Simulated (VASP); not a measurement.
# SnSe: band edges, masses and strain, part 3 of 3

Wanted: where the band edges of SnSe lie, how heavy the carriers are and how strain moves the gap. The cell is generated by rule, not measured, and may not be a known phase.

VASP 6.6.1, plane waves and PAW; the level of theory is named at each step.

Still holding for the runs below: The k-mesh is coarse for a metal.

So far. Step 3 (Bands on a dense mesh): At 18.2 GPa the cell is away from the equilibrium volume of this level: left free, it would expand. Step 5 (Orbitals for bands with HSE06): The run ends at a pressure of 16.94 GPa.

The structure was built from a prototype and need not be the compound's stable phase.

## Step 6: Bands with HSE06

This step: HSE06; plane waves and PAW (Sn_d, Se); invented cell (VASP 6.6.1).

A quarter of screened exact exchange corrects much of the semilocal gap error; its cost forces a coarser mesh.

File INCAR:

```
SYSTEM = SnSe
PREC = Accurate
ENCUT = 400
EDIFF = 1E-06
NELM = 100
ISMEAR = 0
SIGMA = 0.02
LREAL = .FALSE.
ALGO = Normal
LHFCALC = .TRUE.
AEXX = 0.25
GGA = PE
HFSCREEN = 0.2
LASPH = .TRUE.
NBANDS = 16
PRECFOCK = Fast
LORBIT = 11
LWAVE = .FALSE.
LCHARG = .FALSE.
KPAR = 4
ISIF = 2
```

File POSCAR:

```
SnSe
1.0
    0.0000000000      3.0253200000      3.0253200000
    3.0253200000      0.0000000000      3.0253200000
    3.0253200000      3.0253200000      0.0000000000
Sn Se
1 1
Direct
    0.0000000000      0.0000000000      0.0000000000
    0.2500000000      0.2500000000      0.2500000000
```

File KPOINTS:

```
Automatic mesh
0
Gamma
4 4 4
0 0 0
```

File KPOINTS_OPT:

```
Line mode
8
Line-mode
Reciprocal
  0.00000000   0.00000000   0.00000000 GAMMA
  0.50000000   0.00000000   0.50000000 X

  0.50000000   0.00000000   0.50000000 X
  0.50000000   0.25000000   0.75000000 W

  0.50000000   0.25000000   0.75000000 W
  0.37500000   0.37500000   0.75000000 K

  0.37500000   0.37500000   0.75000000 K
  0.00000000   0.00000000   0.00000000 GAMMA

  0.00000000   0.00000000   0.00000000 GAMMA
  0.50000000   0.50000000   0.50000000 L

  0.50000000   0.50000000   0.50000000 L
  0.62500000   0.25000000   0.62500000 U

  0.62500000   0.25000000   0.62500000 U
  0.50000000   0.25000000   0.75000000 W

  0.50000000   0.25000000   0.75000000 W
  0.50000000   0.50000000   0.50000000 L

  0.50000000   0.50000000   0.50000000 L
  0.37500000   0.37500000   0.75000000 K

  0.62500000   0.25000000   0.62500000 U
  0.50000000   0.00000000   0.50000000 X
```

Potentials, in the order of the species: Sn_d and Se (PBE family, release 64).

The WAVECAR or CHGCAR of an earlier step is read.

On the command line:

```console
$ mpirun -np 4 vasp_std
```

What it wrote:

```text
[banner, memory and clock lines left out]
running    4 mpi-ranks, on    1 nodes
 distrk:  each k-point on    1 cores,    4 groups
 distr:  one band on    1 cores,    1 groups

 POSCAR found type information on POSCAR SnSe
 POSCAR found :  2 types and       2 ions
 LDA part: xc-table for (Slater+PW92), standard interpolation
 found WAVECAR, reading the header
 POSCAR, INCAR and KPOINTS ok, starting setup
 FFT: planning ... GRIDC
 FFT: planning ... GRID_SOFT
 FFT: planning ... GRID
 reading WAVECAR
 the WAVECAR file was read successfully
 initial charge from wavefunction
 entering main loop
       N       E                     dE             d eps       ncg     rms          rms(c)
DAV:   1    -0.844992503967E+01   -0.84499E+01   -0.39307E-01   288   0.651E+00    0.131E+00
DAV:   2    -0.845381297987E+01   -0.38879E-02   -0.20134E-02   328   0.105E+00    0.818E-01
DAV:   3    -0.845317441900E+01    0.63856E-03   -0.77995E-04   392   0.265E-01    0.485E-01
DAV:   4    -0.845296011985E+01    0.21430E-03   -0.19444E-04   320   0.121E-01    0.283E-01
DAV:   5    -0.845290529221E+01    0.54828E-04   -0.66506E-05   360   0.668E-02    0.163E-01
DAV:   6    -0.845288758222E+01    0.17710E-04   -0.13961E-05   336   0.311E-02    0.937E-02
DAV:   7    -0.845288253797E+01    0.50442E-05   -0.45735E-06   352   0.156E-02    0.537E-02
DAV:   8    -0.845288144646E+01    0.10915E-05   -0.16381E-06   304   0.842E-03    0.308E-02
DAV:   9    -0.845288121711E+01    0.22935E-06   -0.50365E-07   200   0.479E-03
   1 F= -.84528812E+01 E0= -.84523523E+01  d E =-.105786E-02
 Start KPOINTS_OPT (optional k-point list driver)
k-point batch [1-8\80]
       N       E                     dE             ncg
DAV:   1    -0.319292155537E+03   -0.28285E+04      256
DAV:   2    -0.146299487672E+04   -0.11437E+04      264
DAV:   3    -0.156580173520E+04   -0.10281E+03      328
DAV:   4    -0.156906888664E+04   -0.32672E+01      336
DAV:   5    -0.156914564701E+04   -0.76760E-01      376
DAV:   6    -0.156914781054E+04   -0.21635E-02      352
DAV:   7    -0.156914788041E+04   -0.69870E-04      384
DAV:   8    -0.156914788104E+04   -0.62185E-06      272
[...]
k-point batch [73-80\80]
       N       E                     dE             ncg
DAV:   1    -0.399887960630E+03   -0.52907E+04      264
DAV:   2    -0.150634430310E+04   -0.11065E+04      280
DAV:   3    -0.160486392899E+04   -0.98520E+02      336
DAV:   4    -0.160803473233E+04   -0.31708E+01      328
DAV:   5    -0.160811965435E+04   -0.84922E-01      400
DAV:   6    -0.160812212731E+04   -0.24730E-02      376
DAV:   7    -0.160812217471E+04   -0.47406E-04      384
DAV:   8    -0.160812217516E+04   -0.45029E-06      272
```

Wall time 3.9 min (4 MPI ranks of Intel Xeon Platinum 8375C at 2.90GHz (Ice Lake), shared host); peak memory 1.1 GiB; 15 min of CPU time.

OUTCAR, selected parts (step 6):

```text
   k-points           NKPTS =      8   k-points in BZ     NKDIM =     64   number of bands    NBANDS=     16

   NELECT =      20.0000    total number of electrons

  exchange ACFDT corr.  =         0.00000000  see jH, gK, PRB 81, 115126

 E-fermi :   6.0028

 k-point     1 :       0.0000    0.0000    0.0000
  band No.  band energies     occupation
    ...
      6     -11.2780      2.00000
      7       1.1144      2.00000
      8       2.0766      2.00000
      9       2.0766      2.00000
     10       2.0766      2.00000
     11       7.5909      0.00000
     12       7.5909      0.00000
     13       7.5909      0.00000
     14      11.6179      0.00000
     15      14.1094      0.00000
    ...

  Total        5.5007556      5.5007556      5.5007556     -0.0000000      0.0000000      0.0000000
  in kB      159.1435277    159.1435277    159.1435277     -0.0000000      0.0000000      0.0000000
  external PRESSURE =     159.1435277 kB  Pullay stress =       0.0000000 kB

 POSITION                                       TOTAL-FORCE (eV/Angst)
 -----------------------------------------------------------------------------------
      0.00000      0.00000      0.00000         0.000000      0.000000      0.000000
      1.51266      1.51266      1.51266        -0.000000     -0.000000     -0.000000
 -----------------------------------------------------------------------------------
    total drift:                                0.000020      0.000013      0.000008

  FREE ENERGIE OF THE ION-ELECTRON SYSTEM (eV)
  ---------------------------------------------------
  free  energy   TOTEN  =        -8.4528812171 eV

  energy  without entropy=       -8.4518233616  energy(sigma->0) =       -8.45235229

[... 7 parts as in an earlier step ...]

[... 9 further parts left out ...]
```

The k-mesh is coarse for exact exchange; levels may shift by about 0.1 eV on a finer one. The PAW data sets were made with PBE, which is usual practice but a small mismatch for other functionals.

Numbers from this step:

```yaml
scf_cycles: 9
free_energy_toten: -8.453 eV
energy_at_zero_smearing: -8.452 eV
fermi_energy: 6.003 eV
pressure: 15.91 GPa
```

Electronic bands along the path, in eV, zero at the Fermi level; # counts the bands kept:

```
          point      #1     #2     #3     #4     #5    #6    #7    #8
              Γ   -4.89  -3.93  -3.93  -3.93   1.59  1.59  1.59  5.62
0.43 of the way   -7.68  -4.87  -4.87  -1.26   0.22  3.26  3.26  5.13
              X  -10.01  -5.89  -5.89  -0.89  -0.78  6.52  6.52  6.61
0.43 of the way   -9.96  -6.12  -6.06  -0.34  -0.12  5.19  5.57  6.95
              W   -9.89  -6.45  -6.29   0.71   2.01  2.43  4.29  7.08
0.43 of the way   -9.88  -6.59  -5.97   0.17   1.54  3.37  4.64  6.61
              K   -9.88  -6.70  -5.56  -0.65   1.45  4.80  5.03  5.49
0.43 of the way   -8.80  -5.92  -4.56  -1.11   2.19  2.74  2.80  6.30
              Γ   -4.89  -3.93  -3.93  -3.93   1.59  1.59  1.59  5.62
0.57 of the way   -8.38  -4.47  -4.47  -2.45   2.38  2.38  2.79  6.85
              L   -9.76  -4.75  -4.75  -2.61   2.50  2.50  4.64  7.05
0.43 of the way   -9.73  -5.92  -5.01  -1.29   2.08  3.19  4.30  7.07
              U   -9.88  -6.70  -5.56  -0.65   1.45  4.80  5.03  5.49
0.43 of the way   -9.88  -6.63  -5.82  -0.14   1.49  3.77  4.83  6.29
              W   -9.89  -6.45  -6.29   0.71   2.01  2.43  4.29  7.08
0.43 of the way   -9.75  -6.44  -5.43  -0.37   1.91  3.17  4.80  5.87
              L   -9.76  -4.75  -4.75  -2.61   2.50  2.50  4.64  7.05
0.57 of the way   -9.74  -6.32  -5.16  -0.88   2.04  3.66  4.07  6.52
              K   -9.88  -6.70  -5.56  -0.65   1.45  4.80  5.03  5.49
      jump to U   -9.88  -6.70  -5.56  -0.65   1.45  4.80  5.03  5.49
0.57 of the way   -9.98  -6.15  -5.83  -0.80  -0.26  5.84  6.14  6.54
              X  -10.01  -5.89  -5.89  -0.89  -0.78  6.52  6.52  6.61
```

Of the projections kept (Sn, Se), the largest for each band there; the rest of the weight can lie on other orbitals:

```
point       #1       #2       #3       #4       #5       #6       #7       #8
    Γ  Sn 0.66  Se 0.81  Se 0.81  Se 0.81  Sn 0.83  Sn 0.83  Sn 0.83  Sn 0.96
    X  Sn 0.75  Se 0.67  Se 0.67  Sn 0.53  Sn 0.76  Sn 0.58  Sn 0.58  Se 0.82
    W  Sn 0.76  Se 0.67  Se 0.63  Se 0.61  Se 0.64  Sn 0.79  Sn 0.75  Se 0.54
    K  Sn 0.75  Se 0.64  Se 0.68  Sn 0.58  Se 0.55  Sn 0.69  Sn 0.60  Se 0.67
    Γ  Sn 0.66  Se 0.81  Se 0.81  Se 0.81  Sn 0.83  Sn 0.83  Sn 0.83  Sn 0.96
    L  Sn 0.67  Se 0.73  Se 0.73  Sn 0.65  Sn 0.73  Sn 0.73  Se 0.72  Se 0.52
```

The electronic bands as a text plot (rows in eV, shown from -8.0 to 4.9 only):

```
    4.7 |    **     ** * *               ***  **** *  ****   *
    4.1 |    **       * * *             *   ***   *  *    ****
    3.6 |              *   *           *        *          *
    3.0 |   *        *     ****       *    **    *  ***   *
    2.5 |  *          *   ******      *****       **   ***
    2.0 | *           *     ** ***  **     ****   *****   ****
    1.4 |**          * ***    *******          ***
    0.9 |  *          *                           *           *
    0.3 |   *       ** *                         * **
   -0.2 |    ***   **   *                       *              *
   -0.7 |    ******      ***                 ***     *     ******
   -1.3 |   *               **              *             *
   -1.8 |                     *            *          *
   -2.3 |  *                   *     ******            ***
   -2.9 |                           *
   -3.4 | *                     ** *
   -4.0 |**                    ******
   -4.5 |  *                ****     *****              *
   -5.0 |*  ***           **  *   *       ***        *** ***
   -5.6 | *    **       **      ** *       * ****   * *     ****
   -6.1 |        *******    **              *    *** *    **   **
   -6.7 |  *         *******   *    *        ********       ***
   -7.2 |
   -7.7 |   *                 *      *
         Γ       X    W  K        Γ      L     U  W     L   K|U X
```

## Step 7: Summary of results

* gap, PBE: none
* gap with spin-orbit coupling: none
* gap, HSE06 without spin-orbit coupling: none

In words: At this level the bands overlap or touch. Masses were not obtained, since there is no gap at this level. The strain response was not obtained, since there is no gap at this level.

[Lines on the potential files, build, host, timing and source positions are cut from VASP's logs without a mark.]

[Logs are printed without paths, hosts, clocks, repeated set-up lines and the standing remarks that a program may print on its own settings, such as how far it seeks lower states.]

[Hosts, paths, dates, database ids (printed as entryN), source tags and the programs' standing remarks are cut or masked in the printed files.]

[In band tables of VASP the shares of atoms and orbitals are scaled to a sum of 1 inside the atoms' spheres.]
